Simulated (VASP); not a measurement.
OSZICAR of a VASP run on Mg54Ge27:

### OSZICAR
```
       N       E                     dE             d eps       ncg     rms          rms(c)
DAV:   1     0.874128244549E+03    0.87413E+03   -0.69048E+04   300   0.964E+02
DAV:   2    -0.850205152421E+02   -0.95915E+03   -0.88980E+03   448   0.154E+02
DAV:   3    -0.221809909274E+03   -0.13679E+03   -0.13153E+03   344   0.549E+01
DAV:   4    -0.226940792690E+03   -0.51309E+01   -0.51098E+01   328   0.105E+01
DAV:   5    -0.227015275603E+03   -0.74483E-01   -0.74460E-01   354   0.147E+00    0.180E+01
RMM:   6    -0.212109174323E+03    0.14906E+02   -0.25149E+01   300   0.600E+00    0.974E+00
RMM:   7    -0.209769281665E+03    0.23399E+01   -0.26543E+01   300   0.621E+00    0.348E+00
RMM:   8    -0.210061445271E+03   -0.29216E+00   -0.49309E+00   300   0.314E+00    0.191E+00
RMM:   9    -0.209708649528E+03    0.35280E+00   -0.96309E-01   300   0.140E+00    0.296E-01
RMM:  10    -0.209771898622E+03   -0.63249E-01   -0.52228E-01   300   0.900E-01    0.816E-01
RMM:  11    -0.209729447907E+03    0.42451E-01   -0.10399E-01   300   0.473E-01    0.311E-01
RMM:  12    -0.209726975563E+03    0.24723E-02   -0.15406E-02   300   0.183E-01    0.149E-01
RMM:  13    -0.209725768389E+03    0.12072E-02   -0.13437E-02   300   0.146E-01    0.386E-02
RMM:  14    -0.209725788272E+03   -0.19882E-04   -0.11028E-03   300   0.665E-02    0.402E-02
RMM:  15    -0.209725764247E+03    0.24025E-04   -0.12396E-04   275   0.217E-02    0.307E-02
RMM:  16    -0.209725750540E+03    0.13707E-04   -0.45660E-04   302   0.266E-02    0.255E-02
RMM:  17    -0.209725727832E+03    0.22707E-04   -0.67239E-05   285   0.126E-02    0.748E-03
RMM:  18    -0.209725732294E+03   -0.44615E-05   -0.33711E-05   220   0.713E-03
   1 F= -.20972573E+03 E0= -.20972573E+03  d E =-.209726E+03
```

### Question
Which electronic solver shows in the log?

### Answer
It is blocked Davidson (ALGO = Normal, or the opening steps of other solvers) and then RMM-DIIS (ALGO = Fast or VeryFast). The INCAR had ALGO = Fast.

### Question
Can the final energy be trusted as converged?

### Answer
The calculation finished and met its thresholds. It stopped with EDIFF = 1E-5, NELM = 100, NSW = 20 and EDIFFG = -0.03 after 1 ionic step (PBE GGA, plane waves, VASP's PBE PAW potentials (set 64)). The supercell is sampled at Γ alone, which is coarse: total energies, pressure and levels can be off, energies of defects by several tenths of an eV.

The cell is a defect-free supercell of antifluorite Mg2Ge (Fm-3m), the compound's well-known phase.
